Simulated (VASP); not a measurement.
OSZICAR of a VASP run on EuO (space group Fm-3m):

### OSZICAR
```
       N       E                     dE             d eps       ncg     rms          rms(c)
DAV:   1     0.774338407118E+02    0.77434E+02   -0.64348E+03   638   0.126E+03
DAV:   2    -0.336741392154E+02   -0.11111E+03   -0.10575E+03   954   0.342E+02
DAV:   3    -0.439578362557E+02   -0.10284E+02   -0.10026E+02   988   0.101E+02
DAV:   4    -0.441161674076E+02   -0.15833E+00   -0.15797E+00   994   0.115E+01
DAV:   5    -0.441184042221E+02   -0.22368E-02   -0.22359E-02   990   0.106E+00    0.145E+01
DAV:   6    -0.395840130412E+02    0.45344E+01   -0.86966E+00   994   0.269E+01    0.126E+01
DAV:   7    -0.393585300826E+02    0.22548E+00   -0.37435E-01   760   0.702E+00    0.774E+00
DAV:   8    -0.405986564035E+02   -0.12401E+01   -0.48066E-01   892   0.906E+00    0.871E-01
DAV:   9    -0.396538677444E+02    0.94479E+00   -0.23851E-01   785   0.709E+00    0.424E-01
DAV:  10    -0.396880331008E+02   -0.34165E-01   -0.35802E-02   970   0.247E+00    0.271E-01
DAV:  11    -0.396068403882E+02    0.81193E-01   -0.36334E-02   916   0.257E+00    0.469E-01
DAV:  12    -0.396609317682E+02   -0.54091E-01   -0.15414E-02   656   0.174E+00    0.167E-01
DAV:  13    -0.396609745930E+02   -0.42825E-04   -0.51031E-04   989   0.285E-01    0.152E-01
DAV:  14    -0.396608451004E+02    0.12949E-03   -0.79141E-05   751   0.121E-01    0.139E-01
DAV:  15    -0.396609290383E+02   -0.83938E-04   -0.10267E-03  1028   0.286E-01    0.969E-02
DAV:  16    -0.396612728519E+02   -0.34381E-03   -0.12353E-03  1010   0.341E-01    0.242E-01
DAV:  17    -0.396618407518E+02   -0.56790E-03   -0.41893E-04   931   0.205E-01    0.314E-01
DAV:  18    -0.396613821476E+02    0.45860E-03   -0.33994E-04   996   0.160E-01    0.239E-01
DAV:  19    -0.396609802344E+02    0.40191E-03   -0.72799E-04  1016   0.245E-01    0.107E-01
DAV:  20    -0.396609114954E+02    0.68739E-04   -0.14337E-04  1035   0.108E-01    0.584E-02
DAV:  21    -0.396608932223E+02    0.18273E-04   -0.20574E-05   989   0.408E-02    0.403E-02
DAV:  22    -0.396608883745E+02    0.48478E-05   -0.77415E-06   935   0.257E-02    0.269E-02
DAV:  23    -0.396608760462E+02    0.12328E-04   -0.16649E-05   971   0.352E-02    0.976E-03
DAV:  24    -0.396608774515E+02   -0.14053E-05   -0.10486E-06   449   0.125E-02    0.644E-03
DAV:  25    -0.396608768085E+02    0.64297E-06   -0.23361E-07   346   0.732E-03
   1 F= -.39660877E+02 E0= -.39660877E+02  d E =-.396609E+02
       N       E                     dE             d eps       ncg     rms          rms(c)
DAV:   1    -0.430386785090E+02   -0.33778E+01   -0.63081E+01   846   0.896E+01    0.205E+01
DAV:   2    -0.402492160471E+02    0.27895E+01   -0.14874E+01   797   0.314E+01    0.335E+00
DAV:   3    -0.399309368590E+02    0.31828E+00   -0.11073E+00   924   0.131E+01    0.280E+00
DAV:   4    -0.397798619132E+02    0.15107E+00   -0.39226E-01   981   0.103E+01    0.224E+00
DAV:   5    -0.397998961748E+02   -0.20034E-01   -0.22011E-01   897   0.584E+00    0.538E-01
DAV:   6    -0.397480879046E+02    0.51808E-01   -0.70888E-02   886   0.388E+00    0.417E-01
DAV:   7    -0.397954797070E+02   -0.47392E-01   -0.13145E-02   967   0.147E+00    0.998E-02
DAV:   8    -0.397954715658E+02    0.81412E-05   -0.20834E-04   736   0.167E-01    0.734E-02
DAV:   9    -0.397955092812E+02   -0.37715E-04   -0.10003E-04   966   0.166E-01    0.314E-02
DAV:  10    -0.397956848973E+02   -0.17562E-03   -0.18491E-04   668   0.204E-01    0.791E-03
DAV:  11    -0.397957073293E+02   -0.22432E-04   -0.68582E-06   790   0.340E-02    0.739E-03
DAV:  12    -0.397957070337E+02    0.29556E-06   -0.15835E-07   415   0.470E-03
   2 F= -.39795707E+02 E0= -.39795707E+02  d E =-.134830E+00
       N       E                     dE             d eps       ncg     rms          rms(c)
DAV:   1    -0.401847451117E+02   -0.38904E+00   -0.66806E+00   862   0.281E+01    0.677E+00
DAV:   2    -0.398942429189E+02    0.29050E+00   -0.15985E+00   852   0.103E+01    0.129E+00
DAV:   3    -0.398678826790E+02    0.26360E-01   -0.11887E-01   972   0.417E+00    0.128E+00
DAV:   4    -0.398506873245E+02    0.17195E-01   -0.29809E-02   977   0.309E+00    0.571E-01
DAV:   5    -0.398388872602E+02    0.11800E-01   -0.15043E-02   932   0.170E+00    0.214E-01
DAV:   6    -0.398526535055E+02   -0.13766E-01   -0.90509E-03   905   0.138E+00    0.103E-01
DAV:   7    -0.398547929745E+02   -0.21395E-02   -0.12869E-03   917   0.506E-01    0.212E-02
DAV:   8    -0.398548580205E+02   -0.65046E-04   -0.72734E-05   725   0.116E-01    0.509E-03
DAV:   9    -0.398548278590E+02    0.30161E-04   -0.17044E-05   671   0.586E-02    0.775E-03
DAV:  10    -0.398548522788E+02   -0.24420E-04   -0.49554E-06   977   0.259E-02    0.143E-03
DAV:  11    -0.398548506480E+02    0.16308E-05   -0.43022E-07   377   0.106E-02    0.827E-04
DAV:  12    -0.398548518265E+02   -0.11785E-05   -0.67552E-08   319   0.611E-03    0.747E-04
DAV:  13    -0.398548527355E+02   -0.90908E-06   -0.53204E-08   319   0.431E-03
   3 F= -.39854853E+02 E0= -.39854853E+02  d E =-.193976E+00
       N       E                     dE             d eps       ncg     rms          rms(c)
DAV:   1    -0.398554030770E+02   -0.55125E-03   -0.11094E-02   862   0.117E+00    0.269E-01
DAV:   2    -0.398548533946E+02    0.54968E-03   -0.26827E-03   850   0.422E-01    0.486E-02
DAV:   3    -0.398548093288E+02    0.44066E-04   -0.20344E-04   967   0.172E-01    0.446E-02
DAV:   4    -0.398547380892E+02    0.71240E-04   -0.56786E-05   971   0.132E-01    0.248E-02
DAV:   5    -0.398547643371E+02   -0.26248E-04   -0.30105E-05   893   0.729E-02    0.824E-03
DAV:   6    -0.398547405318E+02    0.23805E-04   -0.15942E-05   905   0.570E-02    0.535E-03
DAV:   7    -0.398547621940E+02   -0.21662E-04   -0.23508E-06   834   0.212E-02    0.120E-03
DAV:   8    -0.398547613077E+02    0.88629E-06   -0.18793E-07   328   0.569E-03
   4 F= -.39854761E+02 E0= -.39854761E+02  d E =-.193884E+00
       N       E                     dE             d eps       ncg     rms          rms(c)
DAV:   1    -0.398582862700E+02   -0.35241E-02   -0.77128E-02   862   0.304E+00    0.708E-01
DAV:   2    -0.398550590495E+02    0.32272E-02   -0.18872E-02   858   0.111E+00    0.127E-01
DAV:   3    -0.398547014591E+02    0.35759E-03   -0.14099E-03   967   0.453E-01    0.120E-01
DAV:   4    -0.398545951386E+02    0.10632E-03   -0.38627E-04   974   0.346E-01    0.643E-02
DAV:   5    -0.398544181489E+02    0.17699E-03   -0.20669E-04   915   0.192E-01    0.220E-02
DAV:   6    -0.398545844329E+02   -0.16628E-03   -0.11075E-04   905   0.151E-01    0.134E-02
DAV:   7    -0.398545993405E+02   -0.14908E-04   -0.15593E-05   914   0.541E-02    0.255E-03
DAV:   8    -0.398546024002E+02   -0.30597E-05   -0.11666E-06   656   0.147E-02    0.547E-04
DAV:   9    -0.398545975408E+02    0.48594E-05   -0.28676E-07   340   0.820E-03    0.762E-04
DAV:  10    -0.398545985769E+02   -0.10361E-05   -0.28062E-08   319   0.414E-03    0.391E-04
DAV:  11    -0.398545988440E+02   -0.26703E-06   -0.28056E-08   319   0.220E-03
   5 F= -.39854599E+02 E0= -.39854599E+02  d E =0.162464E-03
       N       E                     dE             d eps       ncg     rms          rms(c)
DAV:   1    -0.398563907273E+02   -0.17922E-02   -0.27986E-02   862   0.184E+00    0.427E-01
DAV:   2    -0.398550630607E+02    0.13277E-02   -0.68160E-03   858   0.671E-01    0.766E-02
DAV:   3    -0.398549463114E+02    0.11675E-03   -0.51718E-04   967   0.273E-01    0.704E-02
DAV:   4    -0.398548057080E+02    0.14060E-03   -0.14355E-04   979   0.210E-01    0.394E-02
DAV:   5    -0.398548386751E+02   -0.32967E-04   -0.76451E-05   901   0.116E-01    0.131E-02
DAV:   6    -0.398548084680E+02    0.30207E-04   -0.40289E-05   905   0.909E-02    0.843E-03
DAV:   7    -0.398548507097E+02   -0.42242E-04   -0.60072E-06   914   0.336E-02    0.161E-03
DAV:   8    -0.398548495109E+02    0.11988E-05   -0.35457E-07   352   0.853E-03    0.569E-04
DAV:   9    -0.398548525349E+02   -0.30240E-05   -0.70972E-08   319   0.594E-03    0.615E-04
DAV:  10    -0.398548521108E+02    0.42409E-06   -0.20254E-08   319   0.241E-03
   6 F= -.39854852E+02 E0= -.39854852E+02  d E =-.908031E-04
       N       E                     dE             d eps       ncg     rms          rms(c)
DAV:   1    -0.398549072006E+02   -0.54666E-04   -0.78327E-04   868   0.313E-01    0.711E-02
DAV:   2    -0.398548568578E+02    0.50343E-04   -0.18904E-04   879   0.112E-01    0.126E-02
DAV:   3    -0.398548547305E+02    0.21272E-05   -0.13993E-05   967   0.452E-02    0.120E-02
DAV:   4    -0.398548419897E+02    0.12741E-04   -0.38378E-06   974   0.345E-02    0.650E-03
DAV:   5    -0.398548507968E+02   -0.88071E-05   -0.19363E-06   542   0.192E-02    0.233E-03
DAV:   6    -0.398548439990E+02    0.67978E-05   -0.77791E-07   424   0.137E-02    0.149E-03
DAV:   7    -0.398548461063E+02   -0.21073E-05   -0.98086E-08   319   0.668E-03    0.912E-04
DAV:   8    -0.398548470288E+02   -0.92250E-06   -0.35107E-08   319   0.323E-03
   7 F= -.39854847E+02 E0= -.39854847E+02  d E =-.857211E-04
```

Question: Which electronic solver shows in the log?

Answer: It is blocked Davidson (ALGO = Normal, or the opening steps of other solvers). The INCAR had ALGO = Normal.

Question: Can the final energy be trusted as converged?

Answer: The run converged. It stopped with EDIFF = 1E-6, NELM = 100, NSW = 60 and EDIFFG = -0.01 after 7 ionic steps (r2SCAN+rVV10, plane waves, VASP's PBE PAW potentials (set 64)). The 4f electrons are frozen in the core of the lanthanide potential, so 4f levels, which can set the real gap, and their magnetism are missing. Energy and stress use the plane-wave basis of the starting cell.

The structure comes from a measured EuO entry (Fm-3m) of the Crystallography Open Database, whose conditions weren't checked. This run relaxes it. Symmetry was kept, so distortions that lower it aren't found.
